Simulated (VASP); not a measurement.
# BiIr2: structure and properties in VASP, part 3 of 6

Wanted: the relaxed cell of BiIr2 and its properties. The cell is invented: it takes the structure of COD entry 9009054, PIr2 (space group 225 there), with some of its atoms replaced by other elements, volume scaled by an estimate. It may not be a known or stable phase.

VASP 6.6.1; vdW-DF-cx; plane waves and PAW (Bi_d, Ir); invented cell.

Still holding for the runs below: This run has no spin polarisation. Its electron count is odd, so without a moment it is a metal by construction.

So far. Step 4 (Density, ELF and potential (vdW-DF-cx)): In this run the pressure is 0.04 GPa, small enough to go on. Step 5 (Bands along the symmetry lines (vdW-DF-cx)): There is no gap at this level.

## 6. Total and projected DOS (vdW-DF-cx)

Here the states are counted by energy and projected on the atoms. The mesh is finer than in the run before.

INCAR

```
SYSTEM = BiIr2
PREC = Accurate
ENCUT = 400
EDIFF = 1E-06
NELM = 100
ISMEAR = -5
SIGMA = 0.05
LREAL = .FALSE.
ALGO = Normal
GGA = CX
AGGAC = 0
LUSE_VDW = .TRUE.
LASPH = .TRUE.
NBANDS = 29
LORBIT = 11
LWAVE = .FALSE.
LCHARG = .FALSE.
NEDOS = 2001
```

POSCAR

```
BiIr2
1.0
    0.0000000000      3.0890679032      3.0890679032
    3.0890679032      0.0000000000      3.0890679032
    3.0890679032      3.0890679032      0.0000000000
Bi Ir
1 2
Direct
    0.0000000000      0.0000000000      0.0000000000
    0.2500000000      0.2500000000      0.2500000000
    0.7500000000      0.7500000000      0.7500000000
```

KPOINTS

```
Automatic mesh
0
Gamma
9 9 9
0 0 0
```

Potentials, in the order of the species: Bi_d and Ir (PBE family, release 64).

On the command line:

```sh
mpirun -np 1 vasp_std
```

Output:

```text
[... set-up lines as in an earlier step ...]
 entering main loop
       N       E                     dE             d eps       ncg     rms          rms(c)
DAV:   1     0.331169675450E+03    0.33117E+03   -0.12565E+04  2043   0.107E+03
DAV:   2     0.124518946330E+02   -0.31872E+03   -0.29178E+03  2050   0.360E+02
DAV:   3    -0.118156605214E+02   -0.24268E+02   -0.23662E+02  2344   0.109E+02
DAV:   4    -0.124856402014E+02   -0.66998E+00   -0.66918E+00  2389   0.184E+01
DAV:   5    -0.125121247150E+02   -0.26485E-01   -0.26483E-01  2794   0.332E+00    0.118E+01
DAV:   6    -0.120757126220E+02    0.43641E+00   -0.76289E-01  2418   0.814E+00    0.464E+00
DAV:   7    -0.120286604303E+02    0.47052E-01   -0.58013E-02  2627   0.306E+00    0.242E+00
DAV:   8    -0.120192231123E+02    0.94373E-02   -0.17391E-02  2650   0.122E+00    0.154E-01
DAV:   9    -0.120185651905E+02    0.65792E-03   -0.30476E-03  2465   0.696E-01    0.487E-02
DAV:  10    -0.120185914410E+02   -0.26250E-04   -0.13720E-04  2863   0.124E-01    0.248E-02
DAV:  11    -0.120185885409E+02    0.29001E-05   -0.84264E-06  2316   0.269E-02    0.100E-02
DAV:  12    -0.120185874515E+02    0.10894E-05   -0.92995E-07  1812   0.105E-02    0.180E-03
DAV:  13    -0.120185876220E+02   -0.17042E-06   -0.22532E-07  1335   0.440E-03
   1 F= -.12018588E+02 E0= -.12018588E+02  d E =0.000000E+00
 -----------------------------------------------------------------------------
|                                                                             |
|           W    W    AA    RRRRR   N    N  II  N    N   GGGG   !!!           |
|           W    W   A  A   R    R  NN   N  II  NN   N  G    G  !!!           |
|           W    W  A    A  R    R  N N  N  II  N N  N  G       !!!           |
|           W WW W  AAAAAA  RRRRR   N  N N  II  N  N N  G  GGG   !            |
|           WW  WW  A    A  R   R   N   NN  II  N   NN  G    G                |
|           W    W  A    A  R    R  N    N  II  N    N   GGGG   !!!           |
|                                                                             |
|     Tetrahedron method does not include variations of the Fermi             |
|     occupations, so forces and stress will be inaccurate. We suggest        |
|     using a different smearing scheme ISMEAR = 1 or 2 for metals in         |
|     relaxations.                                                            |
|                                                                             |
 -----------------------------------------------------------------------------
```

Run time: 39 s. Hardware: 1 MPI rank of AMD EPYC 9R14 (Zen 4), shared host; peak memory 0.31 GiB.

OUTCAR, selected parts (step 6):

```text
   k-points           NKPTS =     35   k-points in BZ     NKDIM =     35   number of bands    NBANDS=     29

   NELECT =      33.0000    total number of electrons

 E-fermi :   8.0542

 k-point     1 :       0.0000    0.0000    0.0000
  band No.  band energies     occupation
    ...
     10       4.3570      2.00000
     11       4.3570      2.00000
     12       7.6870      2.00000
     13       7.6871      2.00000
     14       7.6871      2.00000
     15       8.7411      0.00000
     16       8.8350      0.00000
     17       8.8350      0.00000
     18      13.0684      0.00000
     19      13.0684      0.00000
    ...

Total vdW correction in eV:      5.0096662

  Total       -0.0050261     -0.0050261     -0.0050261     -0.0000000      0.0000000      0.0000000
  in kB       -0.1365920     -0.1365920     -0.1365920     -0.0000000      0.0000000      0.0000000
  external PRESSURE =      -0.1365920 kB  Pullay stress =       0.0000000 kB

 POSITION                                       TOTAL-FORCE (eV/Angst)
 -----------------------------------------------------------------------------------
      0.00000      0.00000      0.00000         0.000000     -0.000000     -0.000000
      1.54453      1.54453      1.54453        -0.000000      0.000000      0.000000
      4.63360      4.63360      4.63360         0.000000      0.000000     -0.000000
 -----------------------------------------------------------------------------------
    total drift:                                0.000000     -0.000000      0.000000

  FREE ENERGIE OF THE ION-ELECTRON SYSTEM (eV)
  ---------------------------------------------------
  free  energy   TOTEN  =       -12.0185876220 eV

  energy  without entropy=      -12.0185876220  energy(sigma->0) =      -12.01858762

Total vdW correction in eV:      5.0096750

[... 6 parts as in an earlier step ...]

[... 10 further parts left out ...]
```

With tetrahedra the forces and stress of a metal are not exact derivatives of the energy.

This step gave:

| Item | Value |
| --- | --- |
| SCF cycles | 13 |
| irreducible k-points | 35 |
| free energy (TOTEN) | -12.02 eV |
| Fermi energy | 8.054 eV |
| pressure | -0.01366 GPa |
| DOS at the Fermi level | 1.178 states/eV/cell |

The density of states has structure finer than the step of the table below, so its rows give means over 0.5 eV, whole bins alone (the curve runs from -12.0 to 5.18 eV). Peaks (eV: height): total -2.79: 7.44, -1.46: 11.7, -1.07: 8.47, -0.75: 6.98; Ir d -2.79: 5.41, -1.46: 9.87, -1.07: 7.39, 1.25: 2.79; Bi p -5.91: 1.06, -4.60: 1.11, -2.60: 0.244, 4.49: 0.605; Ir s -5.95: 1.24, 1.23: 0.424, 1.98: 0.376, 4.45: 0.478; Bi s -11.69: 3.92.

States under -12.0 eV and over 5.2 eV are left out. Density of states against energy, zero at the Fermi level; means over each step; values in states/eV/cell:

```csv
energy (eV),total,Ir d,Bi p,Ir s,Bi s
-11.5,0.737,0.0753,1.9e-4,0.00801,0.508
-11.0,0,0,0,0,0
-10.5,0,0,0,0,0
-10.0,0,0,0,0,0
-9.5,0,0,0,0,0
-9.0,0,0,0,0,0
-8.5,0,0,0,0,0
-8.0,0,0,0,0,0
-7.5,0,0,0,0,0
-7.0,0.0424,0.00750,0.00907,0.0143,1.7e-4
-6.5,0.685,0.142,0.147,0.201,0.00670
-6.0,2.78,0.532,0.608,0.700,0.0339
-5.5,0.572,0.203,0.123,0.0822,0.0105
-5.0,1.73,0.655,0.396,0.226,0.00290
-4.5,3.28,1.55,0.789,0.175,0.00153
-4.0,2.11,1.10,0.513,0.0351,2.4e-4
-3.5,2.47,1.82,0.196,0.00287,2.4e-4
-3.0,4.91,3.62,0.0770,0.0214,0.00670
-2.5,3.64,2.58,0.129,0.0354,0.00401
-2.0,2.49,2.01,0.0297,0.0396,0.00171
-1.5,6.17,5.23,0.0663,0.0629,0.00398
-1.0,6.07,5.20,0.0314,0.104,0.00892
-0.5,4.06,3.29,0.0518,0.0688,0.0213
0.0,1.24,0.885,0.0292,0.0434,0.0133
0.5,0.801,0.554,0.0198,0.0408,0.0212
1.0,1.76,1.12,0.0700,0.183,0.106
1.5,2.45,1.62,0.147,0.257,0.0729
2.0,1.87,0.891,0.128,0.277,0.131
2.5,0.900,0.392,0.105,0.0817,0.0370
3.0,0.668,0.251,0.106,0.0325,0.0123
3.5,0.632,0.216,0.111,0.0230,0.0114
4.0,1.08,0.317,0.159,0.176,0.0319
4.5,2.55,0.592,0.392,0.400,0.123
```

The finer mesh and the other smearing move the Fermi level by -0.13 eV from the 6×6×6 run, one measure of the sampling error in the zero of the bands above. Of the states within 0.3 eV of the Fermi level, the largest shares in the PAW spheres are Ir d 72 %. The rest lies in smaller channels or between the spheres.

## 7. Volume scan with vdW-DF-cx, volume scale 0.94

An equation of state needs energies on both sides of the minimum, all on one mesh and cutoff.

INCAR

```
SYSTEM = BiIr2
PREC = Accurate
ENCUT = 400
EDIFF = 1E-06
NELM = 100
ISMEAR = 0
SIGMA = 0.05
LREAL = .FALSE.
ALGO = Normal
GGA = CX
AGGAC = 0
LUSE_VDW = .TRUE.
LASPH = .TRUE.
NBANDS = 22
LORBIT = 11
LWAVE = .FALSE.
LCHARG = .FALSE.
ISIF = 2
```

POSCAR

```
BiIr2
1.0
    0.0000000000      3.0260080069      3.0260080069
    3.0260080069      0.0000000000      3.0260080069
    3.0260080069      3.0260080069      0.0000000000
Bi Ir
1 2
Direct
    0.0000000000      0.0000000000      0.0000000000
    0.2500000000      0.2500000000      0.2500000000
    0.7500000000      0.7500000000      0.7500000000
```

KPOINTS

```
Automatic mesh
0
Gamma
6 6 6
0 0 0
```

On the command line:

```sh
mpirun -np 1 vasp_std
```

Output:

```text
[... set-up lines as in an earlier step ...]
 entering main loop
       N       E                     dE             d eps       ncg     rms          rms(c)
DAV:   1     0.332365349491E+03    0.33237E+03   -0.13314E+04   704   0.141E+03
DAV:   2     0.132022110651E+02   -0.31916E+03   -0.30511E+03   704   0.459E+02
DAV:   3    -0.116293535764E+02   -0.24832E+02   -0.23763E+02   832   0.141E+02
DAV:   4    -0.123316607779E+02   -0.70231E+00   -0.70113E+00   836   0.254E+01
DAV:   5    -0.123568790362E+02   -0.25218E-01   -0.25216E-01  1010   0.436E+00    0.140E+01
DAV:   6    -0.119541172386E+02    0.40276E+00   -0.96861E-01   918   0.978E+00    0.593E+00
DAV:   7    -0.118952996183E+02    0.58818E-01   -0.63957E-02   948   0.371E+00    0.262E+00
DAV:   8    -0.118854930296E+02    0.98066E-02   -0.16325E-02  1000   0.147E+00    0.133E-01
DAV:   9    -0.118849445886E+02    0.54844E-03   -0.38302E-03   854   0.934E-01    0.554E-02
DAV:  10    -0.118849406898E+02    0.38988E-05   -0.19522E-04  1012   0.212E-01    0.251E-02
DAV:  11    -0.118849436583E+02   -0.29686E-05   -0.13875E-05   864   0.432E-02    0.120E-02
DAV:  12    -0.118849424721E+02    0.11862E-05   -0.14421E-06   618   0.171E-02    0.128E-03
DAV:  13    -0.118849425248E+02   -0.52690E-07   -0.31849E-07   544   0.684E-03
   1 F= -.11884943E+02 E0= -.11884238E+02  d E =-.140982E-02
```

Elapsed: 25 s, on 1 MPI rank; peak memory 0.3 GiB.

OUTCAR, selected parts (step 7):

```text
   ENCUT  =  400.0 eV  29.40 Ry    5.42 a.u.   6.98  6.98  6.98*2*pi/ulx,y,z

   NELECT =      33.0000    total number of electrons

 E-fermi :   9.0871

 k-point     1 :       0.0000    0.0000    0.0000
  band No.  band energies     occupation
    ...
     10       4.8984      2.00000
     11       4.8984      2.00000
     12       8.5660      2.00000
     13       8.5660      2.00000
     14       8.5660      2.00000
     15       9.8317      0.00000
     16       9.8317      0.00000
     17       9.8770      0.00000
     18      14.1424      0.00000
     19      14.1424      0.00000
    ...

Total vdW correction in eV:      4.8319909

  Total        4.6190269      4.6190269      4.6190269      0.0000000      0.0000000     -0.0000000
  in kB      133.5429180    133.5429180    133.5429180      0.0000000      0.0000000     -0.0000000
  external PRESSURE =     133.5429180 kB  Pullay stress =       0.0000000 kB

 POSITION                                       TOTAL-FORCE (eV/Angst)
 -----------------------------------------------------------------------------------
      0.00000      0.00000      0.00000         0.000000      0.000000      0.000000
      1.51300      1.51300      1.51300        -0.000000     -0.000000     -0.000000
      4.53901      4.53901      4.53901         0.000000      0.000000      0.000000
 -----------------------------------------------------------------------------------
    total drift:                                0.000000      0.000000      0.000000

  FREE ENERGIE OF THE ION-ELECTRON SYSTEM (eV)
  ---------------------------------------------------
  free  energy   TOTEN  =       -11.8849425248 eV

  energy  without entropy=      -11.8835327073  energy(sigma->0) =      -11.88423762

Total vdW correction in eV:      4.8319984

[... 4 parts as in an earlier step ...]

[... 12 further parts left out ...]
```

The scan keeps the cell's shape and the fractional positions fixed.

Numbers from this step:

```yaml
bands: 22
irreducible_k_points: 16
free_energy_toten: -11.88 eV
energy_at_zero_smearing: -11.88 eV
fermi_energy: 9.087 eV
pressure: 13.35 GPa
```

The pressure here is 13.35 GPa.

## 8. Volume scan with vdW-DF-cx, volume scale 0.96

INCAR is that of step 7.

POSCAR

```
BiIr2
1.0
    0.0000000000      3.0473186245      3.0473186245
    3.0473186245      0.0000000000      3.0473186245
    3.0473186245      3.0473186245      0.0000000000
Bi Ir
1 2
Direct
    0.0000000000      0.0000000000      0.0000000000
    0.2500000000      0.2500000000      0.2500000000
    0.7500000000      0.7500000000      0.7500000000
```

KPOINTS is that of step 7.

On the command line:

```sh
mpirun -np 1 vasp_std
```

Output:

```text
[... set-up lines as in an earlier step ...]
 entering main loop
       N       E                     dE             d eps       ncg     rms          rms(c)
DAV:   1     0.334587770642E+03    0.33459E+03   -0.13581E+04   704   0.145E+03
DAV:   2     0.124420443298E+02   -0.32215E+03   -0.30724E+03   704   0.455E+02
DAV:   3    -0.117474118773E+02   -0.24189E+02   -0.23069E+02   856   0.139E+02
DAV:   4    -0.124144188857E+02   -0.66701E+00   -0.66563E+00   824   0.248E+01
DAV:   5    -0.124390901584E+02   -0.24671E-01   -0.24669E-01  1040   0.432E+00    0.132E+01
DAV:   6    -0.120298526098E+02    0.40924E+00   -0.10461E+00   882   0.101E+01    0.547E+00
DAV:   7    -0.119752972173E+02    0.54555E-01   -0.62477E-02   932   0.363E+00    0.256E+00
DAV:   8    -0.119655254880E+02    0.97717E-02   -0.18103E-02   968   0.155E+00    0.134E-01
DAV:   9    -0.119649418630E+02    0.58362E-03   -0.40626E-03   862   0.954E-01    0.562E-02
DAV:  10    -0.119649368465E+02    0.50165E-05   -0.21981E-04   990   0.225E-01    0.261E-02
DAV:  11    -0.119649390953E+02   -0.22488E-05   -0.14442E-05   858   0.470E-02    0.113E-02
DAV:  12    -0.119649379355E+02    0.11597E-05   -0.18173E-06   660   0.186E-02    0.153E-03
DAV:  13    -0.119649380033E+02   -0.67814E-07   -0.31629E-07   514   0.744E-03
   1 F= -.11964938E+02 E0= -.11964233E+02  d E =-.140984E-02
```

Run time: 25 s. Hardware: 1 MPI rank; peak memory 0.3 GiB.

OUTCAR, selected parts (step 8):

```text
   ENCUT  =  400.0 eV  29.40 Ry    5.42 a.u.   7.03  7.03  7.03*2*pi/ulx,y,z

   NELECT =      33.0000    total number of electrons

 E-fermi :   8.7745

 k-point     1 :       0.0000    0.0000    0.0000
  band No.  band energies     occupation
    ...
     10       4.7147      2.00000
     11       4.7147      2.00000
     12       8.2643      2.00000
     13       8.2643      2.00000
     14       8.2643      2.00000
     15       9.4840      0.00000
     16       9.4906      0.00000
     17       9.4906      0.00000
     18      13.7690      0.00000
     19      13.7690      0.00000
    ...

Total vdW correction in eV:      4.8933007

  Total        2.9527106      2.9527106      2.9527106      0.0000000      0.0000000     -0.0000000
  in kB       83.5887573     83.5887573     83.5887573      0.0000000      0.0000000     -0.0000000
  external PRESSURE =      83.5887573 kB  Pullay stress =       0.0000000 kB

 POSITION                                       TOTAL-FORCE (eV/Angst)
 -----------------------------------------------------------------------------------
      0.00000      0.00000      0.00000        -0.000000     -0.000000     -0.000000
      1.52366      1.52366      1.52366        -0.000000     -0.000000      0.000000
      4.57098      4.57098      4.57098         0.000000      0.000000     -0.000000
 -----------------------------------------------------------------------------------
    total drift:                                0.000000      0.000000      0.000000

  FREE ENERGIE OF THE ION-ELECTRON SYSTEM (eV)
  ---------------------------------------------------
  free  energy   TOTEN  =       -11.9649380033 eV

  energy  without entropy=      -11.9635281645  energy(sigma->0) =      -11.96423308

Total vdW correction in eV:      4.8933074

[... 4 parts as in an earlier step ...]

[... 12 further parts left out ...]
```

This step gave:

- free energy (TOTEN): -11.96 eV
- energy at zero smearing: -11.96 eV
- Fermi energy: 8.774 eV
- pressure: 8.359 GPa

The pressure falls from 13.35 to 8.36 GPa.

The run ends at a pressure of 8.36 GPa.

## 9. Volume scan with vdW-DF-cx, volume scale 0.98

INCAR is that of step 8.

POSCAR

```
BiIr2
1.0
    0.0000000000      3.0683352792      3.0683352792
    3.0683352792      0.0000000000      3.0683352792
    3.0683352792      3.0683352792      0.0000000000
Bi Ir
1 2
Direct
    0.0000000000      0.0000000000      0.0000000000
    0.2500000000      0.2500000000      0.2500000000
    0.7500000000      0.7500000000      0.7500000000
```

KPOINTS is that of step 8.

On the command line:

```sh
mpirun -np 1 vasp_std
```

Output:

```text
[... set-up lines as in an earlier step ...]
 entering main loop
       N       E                     dE             d eps       ncg     rms          rms(c)
DAV:   1     0.332328070515E+03    0.33233E+03   -0.13591E+04   704   0.142E+03
DAV:   2     0.113551159181E+02   -0.32097E+03   -0.30515E+03   704   0.448E+02
DAV:   3    -0.118202080877E+02   -0.23175E+02   -0.22152E+02   856   0.137E+02
DAV:   4    -0.124614146368E+02   -0.64121E+00   -0.64031E+00   812   0.244E+01
[...]
DAV:  11    -0.120103276564E+02   -0.23598E-05   -0.16940E-05   890   0.501E-02    0.116E-02
DAV:  12    -0.120103263718E+02    0.12846E-05   -0.25201E-06   790   0.206E-02    0.214E-03
DAV:  13    -0.120103264841E+02   -0.11230E-06   -0.22739E-07   562   0.585E-03
   1 F= -.12010326E+02 E0= -.12009622E+02  d E =-.140990E-02
```

Elapsed: 25 s, on 1 MPI rank; peak memory 0.3 GiB.

Parts of OUTCAR (step 9):

```text
  Total        1.4212419      1.4212419      1.4212419     -0.0000000      0.0000000     -0.0000000
  in kB       39.4130586     39.4130586     39.4130586     -0.0000000      0.0000000     -0.0000000
  external PRESSURE =      39.4130586 kB  Pullay stress =       0.0000000 kB

 POSITION                                       TOTAL-FORCE (eV/Angst)
 -----------------------------------------------------------------------------------
      0.00000      0.00000      0.00000         0.000000      0.000000      0.000000
      1.53417      1.53417      1.53417        -0.000000     -0.000000     -0.000000
      4.60250      4.60250      4.60250         0.000000      0.000000      0.000000
 -----------------------------------------------------------------------------------
    total drift:                                0.000000     -0.000000      0.000000

  FREE ENERGIE OF THE ION-ELECTRON SYSTEM (eV)
  ---------------------------------------------------
  free  energy   TOTEN  =       -12.0103264841 eV

  energy  without entropy=      -12.0089165825  energy(sigma->0) =      -12.00962153

[... 1 part as in an earlier step ...]

[... 2 further parts left out ...]
[key lines of the parts left out:]
E-fermi :   8.4751
```

The pressure falls from 8.36 to 3.94 GPa.

The run ends at a pressure of 3.94 GPa.

## 10. Volume scan with vdW-DF-cx, volume scale 1

INCAR is that of step 9.

POSCAR

```
BiIr2
1.0
    0.0000000000      3.0890679032      3.0890679032
    3.0890679032      0.0000000000      3.0890679032
    3.0890679032      3.0890679032      0.0000000000
Bi Ir
1 2
Direct
    0.0000000000      0.0000000000      0.0000000000
    0.2500000000      0.2500000000      0.2500000000
    0.7500000000      0.7500000000      0.7500000000
```

KPOINTS is that of step 9.

On the command line:

```sh
mpirun -np 1 vasp_std
```

Output:

```text
[... set-up lines as in an earlier step ...]
 entering main loop
       N       E                     dE             d eps       ncg     rms          rms(c)
[... 13 cycles as in an earlier step ...]
   1 F= -.12025115E+02 E0= -.12024410E+02  d E =-.141007E-02
```

The job ended after 25 s (1 MPI rank; peak memory 0.3 GiB).

From OUTCAR (step 10):

```text
[... 6 parts as in an earlier step ...]

[... 1 further part left out ...]
[key lines of the parts left out:]
E-fermi :   8.1881
```

The pressure falls from 3.94 to 0.04 GPa.

The run ends at a pressure of 0.04 GPa.

(Continued in part 4 of 6.)

[Lines on the potential files, build, host, timing and source positions are cut from VASP's logs without a mark.]

[Logs are printed without paths, hosts, clocks, repeated set-up lines and the standing remarks that a program may print on its own settings, such as how far it seeks lower states.]

[Hosts, paths, dates, database ids (printed as entryN), source tags and the programs' standing remarks are cut or masked in the printed files.]

[A measured line is paired with the nearest computed mode of its activity, which favours agreement.]

[In band tables of VASP the shares of atoms and orbitals are scaled to a sum of 1 inside the atoms' spheres.]
